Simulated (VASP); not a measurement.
Calculation: PBE GGA, VASP's PBE PAW potentials (set 64) (plane waves; VASP).

VASP input:

File POSCAR:
```
VO2
1
    4.5072000000     0.0000000000     0.0000000000
    0.0000000000     4.5072000000     0.0000000000
    0.0000000000     0.0000000000     3.0444500000
V O
2 4
Direct
  0.0000000000   0.0000000000   0.0000000000
  0.5000000000   0.5000000000   0.5000000000
  0.2996400000   0.2996400000   0.0000000000
  0.7003600000   0.7003600000   0.0000000000
  0.2003600000   0.7996400000   0.5000000000
  0.7996400000   0.2003600000   0.5000000000
```

**INCAR**
```
SYSTEM = VO2
PREC = Accurate; ENCUT = 400; LREAL = .FALSE.
LASPH = .TRUE.
EDIFF = 1E-6; NELM = 100; ALGO = Normal
LMAXMIX = 4
ISMEAR = 0; SIGMA = 0.1
GGA = PE
ISPIN = 2
ISIF = 2
LWAVE = .FALSE.; LCHARG = .FALSE.; LORBIT = 11
```

File KPOINTS:
```
K-points
0
gamma
  6 6 9
```

POTCAR, in this order: V_sv O (PBE.64 set). Program: vasp_std. The INCAR's line for the spin-polarised start is left out here.

What VASP printed:

### OSZICAR
```
       N       E                     dE             d eps       ncg     rms          rms(c)
DAV:   1     0.553707744944E+03    0.55371E+03   -0.24750E+04  6472   0.142E+03
DAV:   2    -0.209799043057E+02   -0.57469E+03   -0.54891E+03  7416   0.468E+02
DAV:   3    -0.677941090069E+02   -0.46814E+02   -0.46366E+02  7576   0.139E+02
DAV:   4    -0.686006200827E+02   -0.80651E+00   -0.80251E+00  7464   0.187E+01
DAV:   5    -0.686124424726E+02   -0.11822E-01   -0.11810E-01  7256   0.228E+00    0.444E+01
DAV:   6    -0.561599241607E+02    0.12453E+02   -0.12071E+02  7360   0.838E+01    0.280E+01
DAV:   7    -0.545281168072E+02    0.16318E+01   -0.75113E+01  7888   0.735E+01    0.203E+01
DAV:   8    -0.520983730190E+02    0.24297E+01   -0.53365E+00  7096   0.198E+01    0.746E+00
DAV:   9    -0.517686761793E+02    0.32970E+00   -0.19072E+00  8184   0.104E+01    0.209E+00
DAV:  10    -0.517594381359E+02    0.92380E-02   -0.14345E-01  7216   0.321E+00    0.123E+00
DAV:  11    -0.517560499972E+02    0.33881E-02   -0.25441E-02  7368   0.108E+00    0.381E-01
DAV:  12    -0.517578991492E+02   -0.18492E-02   -0.10709E-02  7488   0.565E-01    0.261E-01
DAV:  13    -0.517579833958E+02   -0.84247E-04   -0.56384E-04  7768   0.204E-01    0.185E-01
DAV:  14    -0.517577648343E+02    0.21856E-03   -0.32044E-04  7912   0.206E-01    0.889E-02
DAV:  15    -0.517577543919E+02    0.10442E-04   -0.14864E-04  7768   0.103E-01    0.426E-02
DAV:  16    -0.517577516633E+02    0.27286E-05   -0.54018E-05  8328   0.714E-02    0.153E-02
DAV:  17    -0.517577513019E+02    0.36139E-06   -0.53951E-06  7160   0.193E-02
   1 F= -.51757751E+02 E0= -.51743663E+02  d E =-.281774E-01  mag=     2.0000
```

### OUTCAR
```
------------------------ aborting loop because EDIFF is reached ----------------------------------------
  FORCE on cell =-STRESS in cart. coord.  units (eV):
  Direction    XX          YY          ZZ          XY          YZ          ZX
  --------------------------------------------------------------------------------------
  Total       -3.5779819     -3.5779819    -10.4898472      0.0000000      0.0000000      0.0000000
  in kB      -92.6885781    -92.6885781   -271.7422943      0.0000000      0.0000000      0.0000000
  external PRESSURE =    -152.3731502 kB  Pullay stress =       0.0000000 kB
  volume of cell :       61.85
      direct lattice vectors                 reciprocal lattice vectors
     4.507200000  0.000000000  0.000000000     0.221867235  0.000000000  0.000000000
     0.000000000  4.507200000  0.000000000     0.000000000  0.221867235  0.000000000
     0.000000000  0.000000000  3.044450000     0.000000000  0.000000000  0.328466554
  FREE ENERGIE OF THE ION-ELECTRON SYSTEM (eV)
  ---------------------------------------------------
  free  energy   TOTEN  =       -51.7577513019 eV

  energy  without entropy=      -51.7295739063  energy(sigma->0) =      -51.74366260

 total charge

# of ion       s       p       d       tot
------------------------------------------
    1        2.266   6.298   2.829  11.394
    2        2.266   6.298   2.829  11.394
    3        1.596   3.467   0.000   5.063
    4        1.596   3.467   0.000   5.063
    5        1.596   3.467   0.000   5.063
    6        1.596   3.467   0.000   5.063
--------------------------------------------------
tot         10.918  26.463   5.659  43.040

 magnetization (x)

# of ion       s       p       d       tot
------------------------------------------
    1        0.015   0.012   1.058   1.085
    2        0.015   0.012   1.058   1.085
    3       -0.002  -0.067   0.000  -0.069
    4       -0.002  -0.067   0.000  -0.069
    5       -0.002  -0.067   0.000  -0.069
    6       -0.002  -0.067   0.000  -0.069
--------------------------------------------------
tot          0.022  -0.245   2.116   1.893
```
(Selected blocks of OUTCAR.)

**OUTCAR**
```
 val. band max:        5.6262336770   @ k =   0.1667   0.0000   0.4444

 cond. band min:       5.6324094240   @ k =   0.1667   0.0000   0.1111


 Fermi energy:         5.6293636196

 spin component 1

 k-point     1 :       0.0000    0.0000    0.0000
  band No.  band energies     occupation
      1     -60.3688      1.00000
      2     -60.3607      1.00000
      3     -34.1950      1.00000
      4     -34.1950      1.00000
      5     -34.1453      1.00000
      6     -34.1240      1.00000
      7     -34.1146      1.00000
      8     -34.1146      1.00000
      9     -13.9132      1.00000
     10     -12.5046      1.00000
     11     -12.0289      1.00000
     12     -12.0289      1.00000
     13      -1.6324      1.00000
     14      -1.0641      1.00000
     15      -0.5714      1.00000
     16       0.4964      1.00000
     17       0.4964      1.00000
     18       1.8477      1.00000
     19       1.8477      1.00000
     20       2.0045      1.00000
     21       3.6602      1.00000
     22       4.0917      1.00000
     23       4.0917      1.00000
     24       4.5932      1.00000
     25       4.8441      1.00000
     26       5.1437      1.00000
     27       5.2954      1.00000
     28       5.3018      1.00000
     29       5.3018      1.00000
     30       7.4870      0.00000
     31       7.5288      0.00000
     32       9.4662      0.00000

 k-point     2 :       0.1667    0.0000    0.0000
  band No.  band energies     occupation
      1     -60.3682      1.00000
      2     -60.3611      1.00000
      3     -34.1902      1.00000
      4     -34.1902      1.00000
      5     -34.1437      1.00000
      6     -34.1254      1.00000
      7     -34.1197      1.00000
      8     -34.1192      1.00000
      9     -13.8135      1.00000
     10     -12.5213      1.00000
     11     -12.1314      1.00000
     12     -12.0550      1.00000
     13      -1.4251      1.00000
     14      -0.9416      1.00000
...
```

At this cut-off the stress carries a Pulay error, which pulls relaxed volumes low. The run has a spin-polarised start. Other spin orders were not tried in this run.

The run is a metal: the printed band edges are only the mesh levels next to the Fermi energy, not a gap. The structure is rutile VO2, the high-temperature phase (at low temperature VO2 is monoclinic), with its cell from a computed database. The cell was not relaxed at this level. Its c axis is much longer than the measured one, so the large tension along c comes mostly from the stretched cell, not from the Pulay error, and the moments belong to this stretched cell.
